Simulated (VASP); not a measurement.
# SbPd3 (Fm-3m) in VASP: relaxation of cell and atoms with PBEsol

Aim: the relaxation of cell and atoms of SbPd3 with PBEsol.

Program: VASP 6.6.1. These are calculated values, not measurements. Logs are shortened: lines on timing, memory, paths and dates and some standing lists are left out, and cuts for length are marked.

## Step 1: The cell of the first run

Symmetry: Fm-3m, No. 225, cubic system. The conventional cell has a = 6.334 Å, b = 6.334 Å, c = 6.334 Å, α = 90.00°, β = 90.00°, γ = 90.00°. Sb (site symmetry m-3m) has 14 Pd at 2.74 to 3.17 Å within 3.6 Å. Within 3.6 Å of Pd (site symmetry m-3m) lie 8 Pd at 2.74 Å and 6 Sb at 3.17 Å. Within 3.6 Å of Pd (site symmetry -43m) lie 4 Sb at 2.74 Å and 10 Pd at 2.74 to 3.17 Å.

## Step 2: Relaxation of cell and atoms, PBEsol

Contents of INCAR:

```
PREC = Accurate ; ENCUT = 500
EDIFF = 1E-7 ; ISMEAR = 0
SIGMA = 0.05 ; LREAL = False
LASPH = True ; NELM = 120
ALGO = Normal ; ISIF = 3
LWAVE = False ; LCHARG = False
GGA = PS ; IBRION = 2
NSW = 80 ; EDIFFG = -0.01
GGA_COMPAT = False ; NELMIN = 4
```

Contents of KPOINTS:

```
regular mesh
0
Gamma
  6 6 6
```

Contents of POSCAR:

```
SbPd3
1.0
    0.0000000000      3.1671065961      3.1671065961
    3.1671065961      0.0000000000      3.1671065961
    3.1671065961      3.1671065961      0.0000000000
Sb Pd
1 3
Direct
    0.0000000000      0.0000000000      0.0000000000
    0.5000000000      0.5000000000      0.5000000000
    0.2500000000      0.2500000000      0.2500000000
    0.7500000000      0.7500000000      0.7500000000
```

Potentials or basis: VASP PAW PBE potentials, release 64 (Sb, Pd).

Started as:

```
$ cat potpaw_PBE.64/Sb/POTCAR potpaw_PBE.64/Pd/POTCAR > POTCAR
$ mpirun -np 1 vasp_std > vasp.out
```

OUTCAR:

```text
PREC = Accurate
   ENCUT = 500
   EDIFF = 1E-7
   ISMEAR = 0
   LREAL = False
   LASPH = True
   NELM = 120
   ISIF = 3
   GGA = PS
   IBRION = 2
   NSW = 80
   EDIFFG = -0.01
   NELMIN = 4

 ion  position               nearest neighbor table
   1  0.000  0.000  0.000-   4 2.74   4 2.74   4 2.74   3 2.74   4 2.74   3 2.74   3 2.74   3 2.74
                             2 3.17   2 3.17   2 3.17   2 3.17   2 3.17   2 3.17
   2  0.500  0.500  0.500-   3 2.74   3 2.74   3 2.74   3 2.74   4 2.74   4 2.74   4 2.74   4 2.74
                             1 3.17   1 3.17   1 3.17   1 3.17   1 3.17   1 3.17
   3  0.250  0.250  0.250-   1 2.74   1 2.74   1 2.74   1 2.74   2 2.74   2 2.74   2 2.74   2 2.74
                             4 3.17   4 3.17   4 3.17   4 3.17   4 3.17   4 3.17
   4  0.750  0.750  0.750-   2 2.74   2 2.74   2 2.74   1 2.74   2 2.74   1 2.74   1 2.74   1 2.74
                             3 3.17   3 3.17   3 3.17   3 3.17   3 3.17   3 3.17

  LATTYP: Found a face centered cubic cell.
 ALAT       =     6.3342131922

  Lattice vectors:

 A1 = (   0.0000000000,   3.1671065961,   3.1671065961)
 A2 = (   3.1671065961,   0.0000000000,   3.1671065961)
 A3 = (   3.1671065961,   3.1671065961,   0.0000000000)

Analysis of symmetry for initial positions (statically):
=====================================================================
 Subroutine PRICEL returns:
 Original cell was already a primitive cell.

 Routine SETGRP: Setting up the symmetry group for a
 face centered cubic supercell.

 Subroutine GETGRP returns: Found 48 space group operations
 (whereof 48 operations were pure point group operations)
 out of a pool of 48 trial point group operations.

The static configuration has the point symmetry O_h .

Analysis of symmetry for dynamics (positions and initial velocities):
=====================================================================
 Subroutine PRICEL returns:
 Original cell was already a primitive cell.

 Routine SETGRP: Setting up the symmetry group for a
 face centered cubic supercell.

 Subroutine GETGRP returns: Found 48 space group operations
 (whereof 48 operations were pure point group operations)
 out of a pool of 48 trial point group operations.

The dynamic configuration has the point symmetry O_h .

 Subroutine INISYM returns: Found 48 space group operations
 (whereof 48 operations are pure point group operations),
 and found     1 'primitive' translations

----------------------------------------------------------------------------------------

                                     Primitive cell

  volume of cell :      63.5357

  direct lattice vectors                    reciprocal lattice vectors
     0.000000000  3.167106596  3.167106596    -0.157872804  0.157872804  0.157872804
     3.167106596  0.000000000  3.167106596     0.157872804 -0.157872804  0.157872804
     3.167106596  3.167106596  0.000000000     0.157872804  0.157872804 -0.157872804

  length of vectors
     4.478965102  4.478965102  4.478965102     0.273443718  0.273443718  0.273443718

  position of ions in fractional coordinates (direct lattice)
     0.000000000  0.000000000  0.000000000
     0.500000000  0.500000000  0.500000000
     0.250000000  0.250000000  0.250000000
     0.750000000  0.750000000  0.750000000

  ion indices of the primitive-cell ions
   primitive index   ion index
                 1           1
                 2           2
                 3           3
                 4           4

----------------------------------------------------------------------------------------

 KPOINTS: regular mesh

Automatic generation of k-mesh.
 Grid dimensions read from file:
 generate k-points for:    6    6    6

 Generating k-lattice:

  Cartesian coordinates                     Fractional coordinates (reciprocal lattice)
    -0.026312134  0.026312134  0.026312134     0.166666667  0.000000000  0.000000000
     0.026312134 -0.026312134  0.026312134     0.000000000  0.166666667  0.000000000
     0.026312134  0.026312134 -0.026312134     0.000000000  0.000000000  0.166666667

  Length of vectors
     0.045573953  0.045573953  0.045573953

  Shift w.r.t. Gamma in fractional coordinates (k-lattice)
     0.000000000  0.000000000  0.000000000

 Subroutine IBZKPT returns following result:
 ===========================================

 Found     16 irreducible k-points:

 Following reciprocal coordinates:
            Coordinates               Weight
  0.000000  0.000000  0.000000      1.000000
  0.166667  0.000000  0.000000      8.000000
  0.333333  0.000000  0.000000      8.000000
  0.500000  0.000000  0.000000      4.000000
  0.166667  0.166667  0.000000      6.000000
  0.333333  0.166667  0.000000     24.000000
[... 8 lines left out ...]
 -0.333333  0.333333  0.166667     24.000000
 -0.333333  0.500000  0.166667     12.000000
   k-points           NKPTS =     16   k-points in BZ     NKDIM =     16   number of bands    NBANDS=     21
   number of dos      NEDOS =    301   number of ions     NIONS =      4
   total plane-waves  NPLWV =  46656
   dimension x,y,z NGX =    36 NGY =   36 NGZ =   36
   dimension x,y,z NGXF=    72 NGYF=   72 NGZF=   72
   ions per type =               1   3
   NGX,Y,Z   is equivalent  to a cutoff of  13.36, 13.36, 13.36 a.u.
   NGXF,Y,Z  is equivalent  to a cutoff of  26.72, 26.72, 26.72 a.u.
 SYSTEM =  unknown system
   PREC   = accura    normal or accurate (medium, high low for compatibility)
   ISTART =      0    job   : 0-new  1-cont  2-samecut
   ICHARG =      2    charge: 1-file 2-atom 10-const
   ISPIN  =      1    spin polarized calculation?
   LNONCOLLINEAR =      F non collinear calculations
   LSORBIT =      F    spin-orbit coupling
   LASPH  =      T    aspherical Exc in radial PAW
   ENCUT  =  500.0 eV  36.75 Ry    6.06 a.u.   8.17  8.17  8.17*2*pi/ulx,y,z
   NELM   =    120;   NELMIN=  4; NELMDL= -5     # of ELM steps
   EDIFF  = 0.1E-06   stopping-criterion for ELM
   LREAL  =      F    real-space projection
   EDIFFG = -.1E-01   stopping-criterion for IOM
   NSW    =     80    number of steps for IOM
   IBRION =      2    ionic relax: 0-MD 1-quasi-New 2-CG
   NFREE  =      1    steps in history (QN), initial steepest desc. (CG)
   ISIF   =      3    stress and relaxation
   ISYM   =      2    0-nonsym 1-usesym 2-fastsym
   POTIM  = 0.5000    time-step for ionic-motion
   TEBEG  =    0.0;   TEEND  =   0.0 temperature during run
   PSTRESS=    0.0 pullay stress
   NELECT =      35.0000    total number of electrons
   NUPDOWN=      -1.0000    fix difference up-down
   EMIN   =  10.00;   EMAX   =-10.00  energy-range for DOS
   EFERMI =   0.00;   METHOD = LEGACY
   ISMEAR =     0;   SIGMA  =   0.05  broadening in eV -4-tet -1-fermi 0-gaus
   EFERMI_NEDOS =   21; number of points for ismear=-14 and -15
   IALGO  =     38    algorithm
   IMIX   =      4    mixing-type and parameters
     AMIX     =   0.40;   BMIX     =  1.00
     AMIX_MAG =   1.60;   BMIX_MAG =  1.00
  volume/ion in A,a.u.               =      15.88       107.19
  Fermi-wavevector in a.u.,A,eV,Ry     =   1.342017  2.536045 24.504240  1.801011
  Thomas-Fermi vector in A             =   2.470205
   LORBIT       =      0    0 simple, 1 ext, 2 COOP (PROOUT), +10 PAW based schemes
   GGA     = PS    functional components
   LHFCALC =     F    Hartree Fock is set to
   AEXX    =    0.0000 exact exchange contribution
   IVDW    =     0    specifies the selected vdW correction
   LEPSILON=     F    determine dielectric tensor
   LRPA    =     F    only Hartree local field effects (RPA)
 conjugate gradient relaxation of ions
 non-spin polarized calculation
 Gauss-broadening in eV      SIGMA  =   0.05
  energy-cutoff  :      500.00
  volume of cell :       63.54
 maximum number of plane-waves:      1639
 NGX is ok and might be reduce to    36
   NGX = 17   NGY = 17   NGZ = 17

 number of electron      35.0000005 magnetization

 Free energy of the ion-electron system (eV)
  ---------------------------------------------------
  ext. energy  EPLUGINS =         0.00000000
  ---------------------------------------------------
  free energy    TOTEN  =       -23.97152526 eV

  energy without entropy =      -23.96532133  energy(sigma->0) =      -23.96842329

 E-fermi :  11.0445     XC(G=0): -12.8924

 val. band max:       11.0424647284   @ k =   0.5000   0.3333   0.1667
 cond. band min:      11.0578467243   @ k =   0.5000   0.3333   0.1667
 fundamental gap:      0.0153819959
 Fermi energy:        11.0445264239

 k-point     1 :       0.0000    0.0000    0.0000
  band No.  band energies     occupation
      1      -0.8201      2.00000
      2       5.6194      2.00000
      3       5.6194      2.00000
      4       5.6194      2.00000
      5       6.1009      2.00000
      6       6.1009      2.00000
[... 13 lines left out ...]
     20      13.5052      0.00000
     21      16.4957      0.00000

 k-point     2 :       0.1667    0.0000    0.0000
  band No.  band energies     occupation
      1      -0.5717      2.00000
      2       5.3277      2.00000
      3       5.5371      2.00000
      4       5.5371      2.00000
      5       6.4319      2.00000
      6       6.4319      2.00000
[... 13 lines left out ...]
     20      13.5343      0.00000
     21      15.2541      0.00000

 k-point     3 :       0.3333    0.0000    0.0000
  band No.  band energies     occupation
      1       0.0192      2.00000
      2       4.7613      2.00000
      3       5.5758      2.00000
      4       5.5758      2.00000
      5       6.8791      2.00000
      6       6.8791      2.00000
[... 13 lines left out ...]
     20      13.5818      0.00000
     21      15.6913      0.00000
[... 265 lines left out ...]
 k-point    15 :      -0.3333    0.3333    0.1667
  band No.  band energies     occupation
      1       0.5512      2.00000
      2       4.9324      2.00000
      3       5.3091      2.00000
      4       6.1198      2.00000
      5       6.5538      2.00000
      6       7.0831      2.00000
[... 13 lines left out ...]
     20      14.9472      0.00000
     21      16.1508      0.00000

 k-point    16 :      -0.3333    0.5000    0.1667
  band No.  band energies     occupation
      1       0.5958      2.00000
      2       4.8206      2.00000
      3       5.5336      2.00000
      4       6.4017      2.00000
      5       6.6474      2.00000
      6       7.0491      2.00000
[... 13 lines left out ...]
     20      14.7316      0.00000
     21      16.2935      0.00000

------------------------ aborting loop because EDIFF is reached ----------------------------------------

  FORCE on cell =-STRESS in cart. coord.  units (eV):
  Direction    XX          YY          ZZ          XY          YZ          ZX
  --------------------------------------------------------------------------------------
  -------------------------------------------------------------------------------------
  Total       -0.0090751     -0.0090751     -0.0090751      0.0000000      0.0000000     -0.0000000
  in kB       -0.2288458     -0.2288458     -0.2288458      0.0000000      0.0000000     -0.0000000
  external PRESSURE =      -0.2288458 kB  Pullay stress =       0.0000000 kB

 VOLUME and BASIS-vectors are now :
 -----------------------------------------------------------------------------
  energy-cutoff  :      500.00
  volume of cell :       63.54
      direct lattice vectors                 reciprocal lattice vectors
     0.000000000  3.167106596  3.167106596    -0.157872804  0.157872804  0.157872804
     3.167106596  0.000000000  3.167106596     0.157872804 -0.157872804  0.157872804
     3.167106596  3.167106596  0.000000000     0.157872804  0.157872804 -0.157872804

 POSITION                                       TOTAL-FORCE (eV/Angst)
 -----------------------------------------------------------------------------------
      0.00000      0.00000      0.00000        -0.000000      0.000000      0.000000
      3.16711      3.16711      3.16711        -0.000000      0.000000      0.000000
      1.58355      1.58355      1.58355         0.000000      0.000000      0.000000
      4.75066      4.75066      4.75066        -0.000000     -0.000000     -0.000000
 -----------------------------------------------------------------------------------
    total drift:                                0.000000      0.000000      0.000000

  FREE ENERGIE OF THE ION-ELECTRON SYSTEM (eV)
  ---------------------------------------------------
  free  energy   TOTEN  =       -23.9715252600 eV

  energy  without entropy=      -23.9653213278  energy(sigma->0) =      -23.96842329

 reached required accuracy - stopping structural energy minimisation
```

Wall time 33 s (1 thread of Intel Xeon 8481C, shared host); peak memory 0.21 GiB.

Results:

| Property | Result |
| --- | --- |
| Free energy | -23.9715 eV |
| Pressure after relaxing | 0.0 GPa |
| Band gap on the k mesh | zero (an odd number of electrons rules out a gap without spin polarisation) |

Final structure:
```
Sb Pd
1.0
     0.00000    3.16711    3.16711
     3.16711    0.00000    3.16711
     3.16711    3.16711    0.00000
Sb Pd
1 3
Direct
  0.00000 0.00000 0.00000
  0.50000 0.50000 0.50000
  0.25000 0.25000 0.25000
  0.75000 0.75000 0.75000
```

Levels at points of the mesh, in eV from the Fermi level:
```
           k point  band 14  band 15  band 16  band 17  band 18  band 19  band 20  band 21
(0.00, 0.00, 0.00)    -1.43    -1.27    -1.27     0.05     2.46     2.46     2.46     5.45
(0.50, 0.00, 0.00)    -1.52    -1.36    -1.36    -1.08     1.63     2.57     2.57     4.36
(0.50, 0.50, 0.00)    -1.66    -1.62    -1.48    -1.00    -1.00    -0.95     2.44     4.15
```

Caveat: the relaxation stopped at its first step, so nothing moved; the PAW data sets were made with another functional, which shifts forces and pressure a little; spin-orbit coupling is left out, which moves the levels of the heavy elements.
